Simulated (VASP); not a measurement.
VASP input:

File POSCAR:
```
BN
1
    1.2520000000    -2.1685280000     0.0000000000
    1.2520000000     2.1685280000     0.0000000000
    0.0000000000     0.0000000000     6.6600000000
B N
2 2
Direct
  0.3697277651   0.7261188803   0.2500000000
  0.6666670000   0.3333330000   0.7500000000
  0.6666670000   0.3333330000   0.2500000000
  0.3333330000   0.6666670000   0.7500000000
```

INCAR:
```
SYSTEM = BN
PREC = Accurate
ENCUT = 520
EDIFF = 1E-6
NELM = 100
ALGO = Normal
LREAL = .FALSE.
LASPH = .TRUE.
ISMEAR = 0
SIGMA = 0.05
GGA = PE
LWAVE = .FALSE.
LCHARG = .FALSE.
ISIF = 2
IBRION = 2
NSW = 2
EDIFFG = -0.01
```

File KPOINTS:
```
Automatic mesh
0
Gamma
8 8 3
0 0 0
```

POTCAR, in this order: B N (PBE.64 set). Program: vasp_std.

What VASP printed:

standard output:
```
 POSCAR found type information on POSCAR B N
 POSCAR found :  2 types and       4 ions
 Reading from existing POTCAR
 Reading from existing POTCAR
 LDA part: xc-table for (Slater+PW92), standard interpolation
 POSCAR, INCAR and KPOINTS ok, starting setup
 WAVECAR not read
 entering main loop
       N       E                     dE             d eps       ncg     rms          rms(c)
DAV:   1     0.647099401517E+02    0.64710E+02   -0.83758E+03  1640   0.123E+03
DAV:   2    -0.340546412737E+02   -0.98765E+02   -0.90570E+02  2320   0.266E+02
DAV:   3    -0.384282259511E+02   -0.43736E+01   -0.43488E+01  2092   0.596E+01
DAV:   4    -0.384706229053E+02   -0.42397E-01   -0.42379E-01  1968   0.652E+00
DAV:   5    -0.384712461991E+02   -0.62329E-03   -0.62324E-03  2076   0.781E-01    0.115E+01
DAV:   6    -0.351415503693E+02    0.33297E+01   -0.83031E+00  1860   0.239E+01    0.520E+00
DAV:   7    -0.348386034890E+02    0.30295E+00   -0.50494E-01  2056   0.641E+00    0.317E+00
DAV:   8    -0.347588966549E+02    0.79707E-01   -0.28166E-01  2016   0.421E+00    0.376E-01
DAV:   9    -0.347568267547E+02    0.20699E-02   -0.11835E-02  1940   0.105E+00    0.196E-01
DAV:  10    -0.347576842378E+02   -0.85748E-03   -0.12146E-03  1996   0.324E-01    0.441E-02
DAV:  11    -0.347577919844E+02   -0.10775E-03   -0.12644E-04  2064   0.107E-01    0.267E-02
DAV:  12    -0.347578214074E+02   -0.29423E-04   -0.35891E-05  1952   0.540E-02    0.502E-03
DAV:  13    -0.347578230866E+02   -0.16793E-05   -0.18600E-06  1952   0.139E-02    0.161E-03
DAV:  14    -0.347578232704E+02   -0.18372E-06   -0.21110E-07  1240   0.425E-03
   1 F= -.34757823E+02 E0= -.34757823E+02  d E =-.347578E+02
 bond charge predicted
       N       E                     dE             d eps       ncg     rms          rms(c)
DAV:   1    -0.316133593441E+02    0.31445E+01   -0.45974E+02  1800   0.177E+02    0.573E+00
DAV:   2    -0.329073328138E+02   -0.12940E+01   -0.17455E+01  1980   0.261E+01    0.306E+00
DAV:   3    -0.327336912761E+02    0.17364E+00   -0.37107E-01  1864   0.495E+00    0.135E+00
DAV:   4    -0.327135388461E+02    0.20152E-01   -0.67555E-02  1992   0.213E+00    0.430E-01
DAV:   5    -0.327147001275E+02   -0.11613E-02   -0.60503E-03  1960   0.599E-01    0.171E-01
DAV:   6    -0.327146561138E+02    0.44014E-04   -0.51323E-04  1896   0.214E-01    0.184E-02
DAV:   7    -0.327146599708E+02   -0.38570E-05   -0.57803E-05  2024   0.601E-02    0.821E-03
DAV:   8    -0.327146601275E+02   -0.15675E-06   -0.22359E-06  1892   0.150E-02
   2 F= -.32714660E+02 E0= -.32714660E+02  d E =0.204316E+01
 trial-energy change:    2.043163  1 .order   -0.608774   -4.118176    2.900627
```

**OUTCAR**
```
------------------------ aborting loop because EDIFF is reached ----------------------------------------
  FORCE on cell =-STRESS in cart. coord.  units (eV):
  Direction    XX          YY          ZZ          XY          YZ          ZX
  --------------------------------------------------------------------------------------
  Total        7.4359092     10.0923235      0.5709067     -3.2212350      0.0000000      0.0000000
  in kB      329.4360131    447.1241792     25.2931034   -142.7116415      0.0000000      0.0000000
  external PRESSURE =     267.2844319 kB  Pullay stress =       0.0000000 kB
  volume of cell :       36.16
      direct lattice vectors                 reciprocal lattice vectors
     1.252000000 -2.168528000  0.000000000     0.399361022 -0.230571152  0.000000000
     1.252000000  2.168528000  0.000000000     0.399361022  0.230571152  0.000000000
     0.000000000  0.000000000  6.660000000     0.000000000  0.000000000  0.150150150
  FREE ENERGIE OF THE ION-ELECTRON SYSTEM (eV)
  ---------------------------------------------------
  free  energy   TOTEN  =       -32.7146601275 eV

  energy  without entropy=      -32.7146601275  energy(sigma->0) =      -32.71466013
```
(Selected blocks of OUTCAR.)

**Question.** From input and log, find the fault in this run and mend it.

**Answer.** The cause: NSW is too small for the relaxation to finish. The run did not converge; its last values are not results. Against the sound run, the energy per atom (σ→0) increases by 0.610 eV/atom; the pressure increases by 23.34 GPa. To mend it, set NSW = 40.

The mended run (PBE GGA, plane waves, VASP's PBE PAW potentials (set 64)) converges, and its OSZICAR ends with
```
  12 F= -.35154390E+02 E0= -.35154390E+02  d E =-.969021E-05
```

The compound is BN in the hex structure.
